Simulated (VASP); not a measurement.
Computed with PBE GGA with D4 dispersion, VASP's PBE PAW potentials (set 64) (plane waves; VASP).

A VASP calculation is set up with these files.

**INCAR**
```
! general
SYSTEM  = Tl
PREC    = Accurate
ENCUT   = 520
LREAL   = .FALSE.
LASPH   = .TRUE.

! electronic loop
EDIFF   = 1E-7
NELM    = 100
ALGO    = Normal
LMAXMIX = 4

! smearing
ISMEAR  = 1
SIGMA   = 0.1

! functional
GGA     = PE
IVDW    = 13

! ions
IBRION  = 2
NSW     = 30
ISIF    = 4
EDIFFG  = -0.01

! output
LWAVE   = .FALSE.
LCHARG  = .FALSE.
```

### KPOINTS
```
Automatic mesh
0
Gamma
12 12 7
0 0 0
```

### POSCAR
```
Tl
1.0
  1.7788843495  -3.0811181818   0.0000000000
  1.7788843495   3.0811181818   0.0000000000
  0.0000000000   0.0000000000   5.6997519847
Tl
2
Cart
  1.7788843495   1.0270414480   1.4249379962
  1.7788843495  -1.0270414480   4.2748139885
```

POTCAR, in this order: Tl_d (PBE.64 set). Program: vasp_std.

The resulting files:

File OUTCAR:
```
 ion  position               nearest neighbor table
   1  0.333  0.667  0.250-   2 3.51   2 3.51   2 3.51   2 3.51   2 3.51   2 3.51
   2  0.667  0.333  0.750-   1 3.51   1 3.51   1 3.51   1 3.51   1 3.51   1 3.51
  LATTYP: Found a hexagonal cell.
 ALAT       =     3.5577687923
 C/A-ratio  =     1.6020580081
 Subroutine PRICEL returns:
 Original cell was already a primitive cell.
 Subroutine GETGRP returns: Found 24 space group operations
The static configuration has the point symmetry D_3d.
 The point group associated with its full space group is D_6h.
The dynamic configuration has the point symmetry D_3d.
 Subroutine INISYM returns: Found 24 space group operations
 Subroutine IBZKPT returns following result:
 Found     76 irreducible k-points:

 Following reciprocal coordinates:
            Coordinates               Weight
  0.000000  0.000000  0.000000      1.000000
  0.083333 -0.000000  0.000000      6.000000
  0.166667 -0.000000  0.000000      6.000000
  0.250000  0.000000  0.000000      6.000000
  0.333333 -0.000000  0.000000      6.000000
  0.416667  0.000000  0.000000      6.000000
  0.500000  0.000000  0.000000      3.000000
...
```

File OSZICAR:
```
       N       E                     dE             d eps       ncg     rms          rms(c)
DAV:   1     0.128723547230E+03    0.12872E+03   -0.14318E+04  2600   0.142E+03
DAV:   2    -0.217538993841E+01   -0.13090E+03   -0.12963E+03  2778   0.293E+02
DAV:   3    -0.447016907601E+01   -0.22948E+01   -0.22744E+01  3019   0.342E+01
DAV:   4    -0.448676657647E+01   -0.16598E-01   -0.16589E-01  2945   0.272E+00
DAV:   5    -0.448693098966E+01   -0.16441E-03   -0.16441E-03  2927   0.301E-01    0.234E+00
DAV:   6    -0.445073321670E+01    0.36198E-01   -0.73210E-02  2748   0.223E+00    0.168E+00
DAV:   7    -0.444481435086E+01    0.59189E-02   -0.29998E-02  2723   0.142E+00    0.652E-01
DAV:   8    -0.444448121630E+01    0.33313E-03   -0.18325E-03  2693   0.354E-01    0.335E-02
DAV:   9    -0.444448828109E+01   -0.70648E-05   -0.12934E-05  3082   0.333E-02    0.117E-02
DAV:  10    -0.444449462099E+01   -0.63399E-05   -0.61258E-06  2707   0.223E-02    0.109E-03
DAV:  11    -0.444449477038E+01   -0.14940E-06   -0.21977E-07  2206   0.347E-03    0.553E-04
DAV:  12    -0.444449480228E+01   -0.31901E-07   -0.25617E-08  1416   0.137E-03
   1 F= -.51252382E+01 E0= -.51252658E+01  d E =-.512524E+01
       N       E                     dE             d eps       ncg     rms          rms(c)
DAV:   1    -0.446576859709E+01   -0.21274E-01   -0.78619E-01  2630   0.689E+00    0.579E-01
DAV:   2    -0.445435638852E+01    0.11412E-01   -0.72125E-03  2654   0.922E-01    0.351E-01
DAV:   3    -0.444850197882E+01    0.58544E-02   -0.10935E-02  2683   0.105E+00    0.394E-02
DAV:   4    -0.444852989447E+01   -0.27916E-04   -0.59836E-04  2639   0.231E-01    0.201E-02
DAV:   5    -0.444853043688E+01   -0.54241E-06   -0.72704E-06  3319   0.280E-02    0.329E-03
DAV:   6    -0.444852990903E+01    0.52784E-06   -0.10297E-06  2704   0.115E-02    0.480E-04
DAV:   7    -0.444852991888E+01   -0.98494E-08   -0.54824E-08  1404   0.184E-03
   2 F= -.51292880E+01 E0= -.51293949E+01  d E =-.404985E-02
       N       E                     dE             d eps       ncg     rms          rms(c)
DAV:   1    -0.453586650569E+01   -0.87337E-01   -0.36952E+00  2636   0.149E+01    0.126E+00
DAV:   2    -0.448299072657E+01    0.52876E-01   -0.32846E-02  2646   0.190E+00    0.765E-01
DAV:   3    -0.445497485614E+01    0.28016E-01   -0.51167E-02  2665   0.227E+00    0.816E-02
DAV:   4    -0.445513384034E+01   -0.15898E-03   -0.27015E-03  2648   0.481E-01    0.473E-02
DAV:   5    -0.445514099184E+01   -0.71515E-05   -0.24631E-05  3163   0.431E-02    0.803E-03
DAV:   6    -0.445514057397E+01    0.41787E-06   -0.18800E-06  2684   0.128E-02    0.848E-04
DAV:   7    -0.445514059431E+01   -0.20342E-07   -0.62090E-08  1429   0.246E-03
   3 F= -.51359753E+01 E0= -.51361092E+01  d E =-.107371E-01
       N       E                     dE             d eps       ncg     rms          rms(c)
DAV:   1    -0.476383915475E+01   -0.30870E+00   -0.14988E+01  2647   0.302E+01    0.253E+00
DAV:   2    -0.455910531741E+01    0.20473E+00   -0.12542E-01  2637   0.343E+00    0.155E+00
DAV:   3    -0.444790840277E+01    0.11120E+00   -0.20305E-01  2660   0.422E+00    0.189E-01
DAV:   4    -0.444809817631E+01   -0.18977E-03   -0.10025E-02  2643   0.926E-01    0.910E-02
DAV:   5    -0.444813143524E+01   -0.33259E-04   -0.11264E-04  3081   0.103E-01    0.380E-02
DAV:   6    -0.444812311522E+01    0.83200E-05   -0.29922E-05  2676   0.548E-02    0.271E-03
DAV:   7    -0.444812320240E+01   -0.87182E-07   -0.99957E-07  2725   0.929E-03
   4 F= -.51293505E+01 E0= -.51294091E+01  d E =-.411234E-02
       N       E                     dE             d eps       ncg     rms          rms(c)
DAV:   1    -0.462714845555E+01   -0.17903E+00   -0.78791E+00  2625   0.218E+01    0.183E+00
DAV:   2    -0.451555246398E+01    0.11160E+00   -0.70289E-02  2639   0.258E+00    0.112E+00
DAV:   3    -0.445580972535E+01    0.59743E-01   -0.11110E-01  2688   0.307E+00    0.123E-01
DAV:   4    -0.445607271112E+01   -0.26299E-03   -0.53618E-03  2657   0.654E-01    0.766E-02
DAV:   5    -0.445609132836E+01   -0.18617E-04   -0.59298E-05  2977   0.655E-02    0.130E-02
DAV:   6    -0.445609010390E+01    0.12245E-05   -0.57491E-06  2707   0.248E-02    0.230E-03
DAV:   7    -0.445609011982E+01   -0.15925E-07   -0.30916E-07  2262   0.676E-03
   5 F= -.51370126E+01 E0= -.51371779E+01  d E =-.117744E-01
```

OUTCAR:
```
------------------------ aborting loop because EDIFF is reached ----------------------------------------
  Edisp (eV):   -0.68092
  FORCE on cell =-STRESS in cart. coord.  units (eV):
  Direction    XX          YY          ZZ          XY          YZ          ZX
  --------------------------------------------------------------------------------------
  Total      -0.60228    -0.60228    -0.59605     0.00000     0.00000     0.00000
  in kB     -15.44425   -15.44425   -15.28450     0.00000     0.00000     0.00000
  external pressure =      -15.39 kB  Pullay stress =        0.00 kB
  volume of cell :       62.48
      direct lattice vectors                 reciprocal lattice vectors
     1.809765319 -3.134605580  0.000000000     0.276278916 -0.159509701  0.000000000
     1.809765319  3.134605580  0.000000000     0.276278916  0.159509701 -0.000000000
     0.000000000  0.000000000  5.506895886    -0.000000000  0.000000000  0.181590504
 POSITION                                       TOTAL-FORCE (eV/Angst)
 -----------------------------------------------------------------------------------
      1.80977      1.04487      1.37672        -0.000000     -0.000000      0.000000
      1.80977     -1.04487      4.13017         0.000000      0.000000      0.000000
 -----------------------------------------------------------------------------------
    total drift:                               -0.000000      0.000477      0.000009
  FREE ENERGIE OF THE ION-ELECTRON SYSTEM (eV)
  ---------------------------------------------------
  free  energy   TOTEN  =        -5.1370125903 eV

  energy  without entropy=       -5.1375086526  energy(sigma->0) =       -5.13717794

 reached required accuracy - stopping structural energy minimisation
```
(Selected blocks of OUTCAR.)

### CONTCAR
```
Tl
   1.00000000000000
     1.8097653185905407   -3.1346055801081669    0.0000000000000000
     1.8097653185905407    3.1346055801081669    0.0000000000000000
     0.0000000000000000    0.0000000000000000    5.5068958862921669
  Tl
     2
Direct
     0.3333330000000032    0.6666669999999968    0.2500000000000000
     0.6666669999999968    0.3333330000000032    0.7500000000000000
```

The compound is Tl in the hcp structure. This cell is one point of a volume scan, at 1.06 of the reference volume. Symmetry was kept, so distortions that lower it aren't found.
